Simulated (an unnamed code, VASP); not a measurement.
# MnBr2 (2H MnBr2 monolayer) in two plane-wave programs, part 2 of 2

One calculation is typed for both programs; each brings its own data sets. How far apart do they land? Of the first pair: The structure shown is the start of the unnamed-code relaxation below; VASP solves that cell, so the two are compared at the walk's first step.

VASP 6.6.1 and the unnamed code.

So far: Set-up; the unnamed code: relaxation, PBE, DFT+U.

### 3. VASP: single point, PBE, DFT+U, start cell, pair 1

Level of this step: VASP Kohn-Sham DFT of a periodic cell, PBE, DFT+U (Mn d 4 eV), VASP PAW PBE potentials, recommended, spin-polarised from a ferromagnetic start (one magnetic atom a cell); plane waves and PAW (Mn_pv, Br) (VASP).

The same cell, functional, mesh and smearing now go to VASP, with its own data sets.

Lines of VASP's logs that name or quote its potential files are left out.

INCAR reads:

```
SYSTEM = MnBr2
  PREC = Accurate
  ENCUT = 520
  EDIFF = 1E-7
  ISMEAR = -1
  SIGMA = 0.05
  LREAL = .FALSE.
  LASPH = .TRUE.
  NELM = 150
  ALGO = Normal
  ISIF = 2
  LWAVE = .FALSE.
  LCHARG = .FALSE.
  ISPIN = 2
  MAGMOM = 4 0 0
  LORBIT = 11
  LMAXMIX = 4
  LDAU = .TRUE.
  LDAUTYPE = 2
  LDAUL = 2 -1
  LDAUU = 4 0
  LDAUJ = 0 0
  LDAUPRINT = 1
  GGA = PE
  NBANDS = 24
```

POSCAR reads:

```
MnBr2
1.0
    3.2996600000      0.0000000000      0.0000000000
   -1.6498300000      2.8575890000      0.0000000000
    0.0000000000      0.0000000000     16.3500000000
Mn Br
1 2
Direct
    0.0000000000      0.0000000000      0.5000000000
    0.3333333300      0.6666666700      0.6025848200
    0.3333333300      0.6666666700      0.3974151800
```

KPOINTS reads:

```
Automatic mesh
0
G
  6 6 1
  0 0 0
```

PAW data sets: Mn_pv and Br (PBE family, release 64).

Command:

```sh
$ mpirun -np 1 vasp_std > vasp.out
```

Numbers of over 12 decimals in the logs are rounded to 6 here.

What it wrote:

```text
[banner, memory and clock lines left out]
POSCAR found type information on POSCAR MnBr
 POSCAR found :  2 types and       3 ions
 LDA part: xc-table for (Slater+PW92), standard interpolation
 POSCAR, INCAR and KPOINTS ok, starting setup
 FFT: planning ... GRIDC
 FFT: planning ... GRID_SOFT
 FFT: planning ... GRID
 WAVECAR not read
 entering main loop
N       E                     dE             d eps       ncg     rms          rms(c)
DAV:   1     0.196858534670E+03    0.19686E+03   -0.13224E+04   784   0.927E+02
DAV:   2     0.815582101349E+01   -0.18870E+03   -0.17709E+03   792   0.232E+02
DAV:   3    -0.107257792415E+02   -0.18882E+02   -0.18712E+02   880   0.722E+01
DAV:   4    -0.110941362623E+02   -0.36836E+00   -0.36827E+00   720   0.116E+01
DAV:   5    -0.110997587780E+02   -0.56225E-02   -0.56222E-02   880   0.150E+00    0.149E+01
DAV:   6    -0.115058933683E+02   -0.40613E+00   -0.51676E+00   816   0.279E+01    0.134E+01
DAV:   7    -0.119162834189E+02   -0.41039E+00   -0.76812E-01   712   0.842E+00    0.763E+00
DAV:   8    -0.118531347301E+02    0.63149E-01   -0.14145E-01   712   0.311E+00    0.370E+00
DAV:   9    -0.118999430530E+02   -0.46808E-01   -0.30104E-02   776   0.123E+00    0.684E-01
DAV:  10    -0.119776370299E+02   -0.77694E-01   -0.19068E-02   728   0.721E-01    0.347E-01
DAV:  11    -0.120200825200E+02   -0.42445E-01   -0.68696E-03   712   0.353E-01    0.272E-01
DAV:  12    -0.120658736769E+02   -0.45791E-01   -0.98989E-03   720   0.359E-01    0.152E-01
DAV:  13    -0.120812397872E+02   -0.15366E-01   -0.13288E-03   752   0.141E-01    0.744E-02
DAV:  14    -0.120814498946E+02   -0.21011E-03   -0.66643E-05   760   0.475E-02    0.467E-02
[...]
DAV:  19    -0.120820228256E+02   -0.23910E-04   -0.63811E-07   736   0.346E-03    0.179E-03
DAV:  20    -0.120820427441E+02   -0.19919E-04   -0.55931E-07   696   0.219E-03    0.157E-03
DAV:  21    -0.120820538975E+02   -0.11153E-04   -0.31237E-07   664   0.166E-03    0.583E-04
DAV:  22    -0.120820567265E+02   -0.28290E-05   -0.36047E-08   608   0.660E-04    0.274E-04
DAV:  23    -0.120820575060E+02   -0.77943E-06   -0.58993E-09   592   0.274E-04    0.176E-04
DAV:  24    -0.120820578973E+02   -0.39130E-06   -0.28986E-09   552   0.180E-04    0.120E-04
DAV:  25    -0.120820580567E+02   -0.15941E-06   -0.10176E-09   576   0.103E-04    0.402E-05
DAV:  26    -0.120820581394E+02   -0.82685E-07   -0.92225E-10   496   0.932E-05
   1 F= -.12082058E+02 E0= -.12082058E+02  d E =-.672743E-07  mag=     5.0000
```

From OUTCAR (step 3):

```text
 ion  position               nearest neighbor table
   1  0.000  0.000  0.500-   2 2.54   3 2.54   2 2.54   3 2.54   2 2.54   3 2.54
   2  0.333  0.667  0.603-   1 2.54   1 2.54   1 2.54
   3  0.333  0.667  0.397-   1 2.54   1 2.54   1 2.54

The overall configuration has the point symmetry D_3h.

----------------------------------------------------------------------------------------

  volume of cell :     154.1653

  direct lattice vectors                    reciprocal lattice vectors
     3.299660000  0.000000000  0.000000000     0.303061528  0.174972678  0.000000000
    -1.649830000  2.857589000  0.000000000     0.000000000  0.349945356  0.000000000
     0.000000000  0.000000000 16.350000000     0.000000000  0.000000000  0.061162080

 Following reciprocal coordinates:
            Coordinates               Weight
  0.000000  0.000000  0.000000      1.000000
  0.166667  0.000000  0.000000      6.000000
  0.333333  0.000000  0.000000      6.000000
  0.500000  0.000000  0.000000      3.000000
  0.166667  0.166667  0.000000      6.000000
  0.333333  0.166667  0.000000     12.000000
  0.333333  0.333333  0.000000      2.000000
   k-points           NKPTS =      7   k-points in BZ     NKDIM =      7   number of bands    NBANDS=     24
   number of dos      NEDOS =    301   number of ions     NIONS =      3
   total plane-waves  NPLWV =  98784
   dimension x,y,z NGX =    28 NGY =   28 NGZ =  126
   dimension x,y,z NGXF=    56 NGYF=   56 NGZF=  252
[...]
1     -51.5978      1.00000
      2     -51.5962      1.00000
      3     -51.4444      1.00000
      4     -16.3133      1.00000
      5     -16.0223      1.00000
      6      -7.5719      1.00000
      7      -7.1723      1.00000
      8      -6.7821      1.00000
      9      -6.7063      1.00000
     10      -6.1248      1.00000
     11      -5.7818      1.00000
     12      -5.3366      1.00000
     13      -4.7350      1.00000
     14      -3.7181      1.00000
     15      -3.2749      1.00000
     16      -2.0589      1.00000
     17       2.6099      0.00000
     18       3.4294      0.00000
     19       6.9261      0.00000
     20       7.0536      0.00000
     21       7.6989      0.00000
     22       8.6435      0.00000
     23       8.8923      0.00000
     24       9.4297      0.00000
 Fermi energy:        -0.7691486668

 spin component 2

 k-point     1 :       0.0000    0.0000    0.0000
  band No.  band energies     occupation
      1     -46.8163      1.00000
      2     -46.8163      1.00000
      3     -46.6937      1.00000
      4     -17.5883      1.00000
      5     -17.0151      1.00000
      6      -7.2215      1.00000
      7      -4.5159      1.00000
      8      -2.5717      1.00000
      9      -2.5717      1.00000
     10      -2.1409      1.00000
     11      -2.1409      1.00000
     12       0.9120      0.00000
     13       2.0635      0.00000
     14       2.0635      0.00000
     15       2.0687      0.00000
     16       2.0687      0.00000
     17       2.8862      0.00000
     18       3.7754      0.00000
     19       4.0547      0.00000
     20       5.4763      0.00000
     21       5.9853      0.00000
     22       7.1675      0.00000
     23       8.2525      0.00000
     24       8.9153      0.00000

 k-point     2 :       0.1667    0.0000    0.0000
  band No.  band energies     occupation
      1     -46.8250      1.00000
      2     -46.8185      1.00000
      3     -46.6922      1.00000
      4     -17.3195      1.00000
      5     -16.7880      1.00000
      6      -6.8948      1.00000
      7      -4.3684      1.00000
      8      -4.1329      1.00000
      9      -3.5220      1.00000
     10      -2.7751      1.00000
     11      -2.5685      1.00000
     12       0.8480      0.00000
     13       1.8502      0.00000
     14       2.0230      0.00000
     15       2.1094      0.00000
     16       2.3425      0.00000
     17       3.7323      0.00000
     18       4.3281      0.00000
     19       4.7980      0.00000
     20       6.0011      0.00000
     21       7.2027      0.00000
     22       7.3748      0.00000
     23       7.7268      0.00000
     24       8.8119      0.00000

 k-point     3 :       0.3333    0.0000    0.0000
  band No.  band energies     occupation
      1     -46.8423      1.00000
      2     -46.8227      1.00000
      3     -46.6892      1.00000
      4     -16.6951      1.00000
      5     -16.2665      1.00000
      6      -6.5107      1.00000
      7      -6.0260      1.00000
      8      -5.7332      1.00000
      9      -3.9539      1.00000
     10      -3.2421      1.00000
     11      -3.1676      1.00000
     12       0.2476      0.00000
     13       2.3008      0.00000
     14       2.3151      0.00000
     15       2.3917      0.00000
     16       2.6674      0.00000
     17       4.5708      0.00000
     18       4.8360      0.00000
     19       5.6085      0.00000
     20       6.1448      0.00000
     21       6.3763      0.00000
     22       7.2634      0.00000
     23       8.0165      0.00000
     24       9.1236      0.00000

 k-point     4 :       0.5000    0.0000    0.0000
  band No.  band energies     occupation
      1     -46.8509      1.00000
      2     -46.8249      1.00000
      3     -46.6877      1.00000
      4     -16.3200      1.00000
      5     -15.9589      1.00000
      6      -7.4510      1.00000
      7      -6.6788      1.00000
      8      -5.6231      1.00000
      9      -3.7515      1.00000
     10      -3.5232      1.00000
     11      -3.3546      1.00000
     12      -0.0442      0.00000
     13       2.5749      0.00000
     14       2.6213      0.00000
     15       2.7487      0.00000
     16       2.7620      0.00000
     17       3.4475      0.00000
     18       5.1566      0.00000
     19       5.5538      0.00000
     20       6.5262      0.00000
     21       7.5644      0.00000
     22       8.1539      0.00000
     23       8.1668      0.00000
     24       8.7570      0.00000

 k-point     5 :       0.1667    0.1667    0.0000
  band No.  band energies     occupation
      1     -46.8363      1.00000
      2     -46.8233      1.00000
      3     -46.6900      1.00000
      4     -16.8668      1.00000
      5     -16.4084      1.00000
      6      -6.3687      1.00000
      7      -5.6138      1.00000
      8      -5.0003      1.00000
      9      -4.1045      1.00000
     10      -3.5778      1.00000
     11      -3.4105      1.00000
     12       0.6623      0.00000
     13       1.8661      0.00000
     14       2.1511      0.00000
     15       2.4658      0.00000
     16       2.6784      0.00000
     17       4.6665      0.00000
     18       5.2373      0.00000
     19       5.3692      0.00000
     20       6.2752      0.00000
     21       7.2811      0.00000
     22       7.9781      0.00000
     23       8.2094      0.00000
     24       8.5168      0.00000

 k-point     6 :       0.3333    0.1667    0.0000
  band No.  band energies     occupation
      1     -46.8465      1.00000
      2     -46.8292      1.00000
      3     -46.6877      1.00000
      4     -16.3326      1.00000
      5     -15.9659      1.00000
      6      -6.9456      1.00000
      7      -6.2387      1.00000
      8      -5.6478      1.00000
      9      -4.4867      1.00000
     10      -4.3139      1.00000
     11      -3.7401      1.00000
     12       0.5228      0.00000
     13       2.3737      0.00000
     14       2.3813      0.00000
     15       2.7909      0.00000
     16       2.8446      0.00000
     17       4.1291      0.00000
     18       5.7503      0.00000
     19       6.4630      0.00000
     20       6.6686      0.00000
     21       7.5276      0.00000
     22       7.7794      0.00000
     23       8.3276      0.00000
     24       8.4502      0.00000

------------------------ aborting loop because EDIFF is reached ----------------------------------------

  FORCE on cell =-STRESS in cart. coord.  units (eV):
  Direction    XX          YY          ZZ          XY          YZ          ZX
  --------------------------------------------------------------------------------------
  augment    85.35577    85.35578    87.08621     0.00002     0.00000    -0.00000
  -------------------------------------------------------------------------------------
  Total        9.5565642      9.5565616      4.7310604      0.0000000     -0.0000000     -0.0000000
  in kB       99.3174704     99.3174437     49.1679795      0.0000000     -0.0000000     -0.0000000
  external PRESSURE =      82.6009645 kB  Pullay stress =       0.0000000 kB

 VOLUME and BASIS-vectors are now :
 -----------------------------------------------------------------------------
  energy-cutoff  :      520.00
  volume of cell :      154.17
      direct lattice vectors                 reciprocal lattice vectors
     3.299660000  0.000000000  0.000000000     0.303061528  0.174972678  0.000000000
    -1.649830000  2.857589000  0.000000000     0.000000000  0.349945356  0.000000000
     0.000000000  0.000000000 16.350000000     0.000000000  0.000000000  0.061162080

 POSITION                                       TOTAL-FORCE (eV/Angst)
 -----------------------------------------------------------------------------------
      0.00000      0.00000      8.17500         0.000000      0.000000      0.000000
     -0.00000      1.90506      9.85226        -0.000000      0.000000      1.413065
     -0.00000      1.90506      6.49774        -0.000000      0.000000     -1.413065
 -----------------------------------------------------------------------------------
    total drift:                                0.000019     -0.000017     -0.000000

  FREE ENERGIE OF THE ION-ELECTRON SYSTEM (eV)
  ---------------------------------------------------
  free  energy   TOTEN  =       -12.0820581394 eV

  energy  without entropy=      -12.0820580721  energy(sigma->0) =      -12.08205811

 total charge
# of ion       s       p       d       tot
------------------------------------------
    1        0.240   6.225   4.989  11.454
    2        1.623   3.319   0.035   4.978
    3        1.623   3.319   0.035   4.978
--------------------------------------------------
tot          3.486  12.864   5.060  21.410

 magnetization (x)
# of ion       s       p       d       tot
------------------------------------------
    1        0.030   0.034   4.404   4.469
    2        0.011   0.095   0.007   0.112
    3        0.011   0.095   0.007   0.112
--------------------------------------------------
tot          0.052   0.224   4.418   4.694

[... 1 further part left out ...]
```

### 4. Side by side

Known differences besides the potentials themselves: U acts on the PAW sphere in VASP and on atomic orbitals in the unnamed code, so only states and trends compare; the data sets hold 29 valence electrons in the unnamed code (on its PAW soft_1 files) and 27 in VASP; the cutoff is 420 eV in the unnamed code and 520 eV in VASP. Total energies have different zeros and are not compared.

Forces (eV/Å; atoms numbered as in POSCAR):

```csv
atom,"unnamed code x, y, z","VASP x, y, z"
Mn1,"0.000, 0.000, 0.000","0.000, 0.000, 0.000"
Br2,"0.000, 0.000, 1.446","0.000, 0.000, 1.413"
Br3,"0.000, 0.000, -1.446","0.000, 0.000, -1.413"
```

The forces differ by 16 meV/Å r.m.s., which is 2.4 % of the r.m.s. force of 0.666 eV/Å (both taken over all components). Moments aren't recorded for both runs of this pair, so they may hold unlike magnetic states. Where the cell holds vacuum, a pressure given here is an average over it and none of the material.

### 5. The unnamed code: relaxation, PBE, DFT+U

This run makes the geometry at which the two programs are then compared.

The structure compared here is the end of the unnamed-code relaxation.

This is the run of step 2 again, met here at its other cell.

### 6. VASP: single point, PBE, DFT+U, cell relaxed in part, pair 2

The same cell, functional, mesh and smearing now go to VASP, with its own data sets.

INCAR reads:

```
SYSTEM = MnBr2
ALGO = Normal
EDIFF = 1E-6
ENCUT = 520
GGA = PE
ISIF = 2
ISMEAR = -1
ISPIN = 2
LASPH = .TRUE.
LCHARG = .FALSE.
LDAU = .TRUE.
LDAUJ = 0 0
LDAUL = 2 -1
LDAUPRINT = 1
LDAUTYPE = 2
LDAUU = 4 0
LMAXMIX = 4
LORBIT = 11
LREAL = .FALSE.
LWAVE = .FALSE.
MAGMOM = 4 0 0
NBANDS = 24
NELM = 150
PREC = Accurate
SIGMA = 0.05
```

POSCAR reads:

```
MnBr2
1.0
    3.8076388435      0.0000000000      0.0000000000
   -1.9038194218      3.2975119669      0.0000000000
    0.0000000000      0.0000000000     16.3500000000
Mn Br
1 2
Direct
    0.0000000000      0.0000000000      0.5000000000
    0.3333333333      0.6666666667      0.6033705459
    0.3333333333      0.6666666667      0.3966294541
```

KPOINTS reads:

```
k-points
0
G
  6 6 1
  0 0 0
```

Command:

```sh
$ mpirun -np 1 vasp_std > vasp.out
```

What it wrote:

```text
[... set-up lines as in an earlier step ...]
 entering main loop
N       E                     dE             d eps       ncg     rms          rms(c)
DAV:   1     0.179873792699E+03    0.17987E+03   -0.12591E+04   784   0.882E+02
DAV:   2     0.654255866252E+01   -0.17333E+03   -0.16362E+03   864   0.208E+02
DAV:   3    -0.120496767566E+02   -0.18592E+02   -0.18430E+02   864   0.669E+01
DAV:   4    -0.124445873490E+02   -0.39491E+00   -0.39477E+00   776   0.111E+01
[...]
DAV:  20    -0.133027190989E+02   -0.81281E-05   -0.13127E-06   696   0.391E-03    0.202E-03
DAV:  21    -0.133027209053E+02   -0.18064E-05   -0.63172E-07   648   0.269E-03    0.170E-03
DAV:  22    -0.133027213146E+02   -0.40927E-06   -0.29807E-08   608   0.915E-04
   1 F= -.13302721E+02 E0= -.13302721E+02  d E =-.232985E-10  mag=     5.0000
```

Hardware: 1 MPI rank of an x86-64 processor (model not recorded), shared host.

Parts of OUTCAR (step 6):

```text
 POSITION                                       TOTAL-FORCE (eV/Angst)
 -----------------------------------------------------------------------------------
      0.00000      0.00000      8.17500         0.000000     -0.000000      0.000000
     -0.00000      2.19834      9.86511         0.000000      0.000000     -0.011193
     -0.00000      2.19834      6.48489        -0.000000      0.000000      0.011193
 -----------------------------------------------------------------------------------
    total drift:                                0.000001     -0.000000     -0.000000

  FREE ENERGIE OF THE ION-ELECTRON SYSTEM (eV)
  ---------------------------------------------------
  free  energy   TOTEN  =       -13.3027213146 eV

  energy  without entropy=      -13.3027213146  energy(sigma->0) =      -13.30272131

 magnetization (x)
# of ion       s       p       d       tot
------------------------------------------
    1        0.036   0.027   4.551   4.614
    2        0.006   0.039   0.003   0.048
    3        0.006   0.039   0.003   0.048
--------------------------------------------------
tot          0.048   0.105   4.556   4.709
```

### 7. Differences

What differs besides the data sets and the points named for the pairs above, as far as they apply: the data sets hold 29 valence electrons in the unnamed code (on its PAW soft_1 files) and 27 in VASP; the unnamed code's pressure holds a Pulay correction, VASP's none; site moments are counted in spheres of each program's own size. Total energies have different zeros and are not compared.

Compared:

```csv
quantity,unnamed code,VASP,difference
pressure (GPa),0.00,-0.07,+0.07
total moment (μB),5.00,5.00,0.00
moment on Mn1 (μB),4.61,4.61,-0.01
```

The largest component of a force difference here is 12 meV/Å. Where the cell holds vacuum, a pressure given here is an average over it and none of the material.

### 8. Results

```json
{"r.m.s. force difference (single point, PBE, DFT+U, start cell, pair 1)": "2.4 % of the r.m.s. force", "difference in total moment (single point, PBE, DFT+U, cell relaxed in part, pair 2)": "0 μB"}
```

**Reading.** The r.m.s. force difference is 2.4 % of the r.m.s. force (single point, PBE, DFT+U, start cell, pair 1). The data sets hold unlike numbers of valence electrons (29 in the unnamed code and 27 in VASP), so part of the differences may come from the potentials. How closely two codes agree says nothing of how well the functional describes the real material.

[Lines on the potential files, build, host, timing and source positions are cut from VASP's logs without a mark.]

[Logs are printed without paths, hosts, clocks, repeated set-up lines and the standing remarks that a program may print on its own settings, such as how far it seeks lower states.]

[Hosts, paths, dates, database ids (printed as entryN), source tags and the programs' standing remarks are cut or masked in the printed files.]

[VASP runs that did not converge can be left out without a line of their own.]
